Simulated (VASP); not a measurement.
A cell of K2S (antifluorite) near equilibrium:

```yaml
crystal:
  lattice:
    - [0.00000, 3.66743, 3.66743]
    - [3.66743, 0.00000, 3.66743]
    - [3.66743, 3.66743, 0.00000]
  atoms:
    - { symbol: K, position: [0.25000, 0.25000, 0.25000] }
    - { symbol: K, position: [0.75000, 0.75000, 0.75000] }
    - { symbol: S, position: [0.00000, 0.00000, 0.00000] }
```

All values below come from PBEsol GGA, VASP's PBE PAW potentials (set 64) (plane waves; VASP).

```csv
run,ΔE (meV/atom),σxx,σyy,σzz,"largest shear component, with its sign (GPa)",gap (eV)
as it is,0.0,0.07,0.07,0.07,0.00,2.35
after one change,0.2,0.13,0.13,0.25,0.00,2.36
```
Stress is in GPa, positive when the cell is compressed; gaps are those on the k-mesh, and 0.00 means metallic.

Name the change that produced these shifts.
(A) uniaxial strain of -0.5 % along z
(B) biaxial strain of +2.0 % in the xz plane
(C) isotropic strain of -4.0 %

A, uniaxial strain of -0.5 % along z

The compound is K2S in the antifluorite structure.
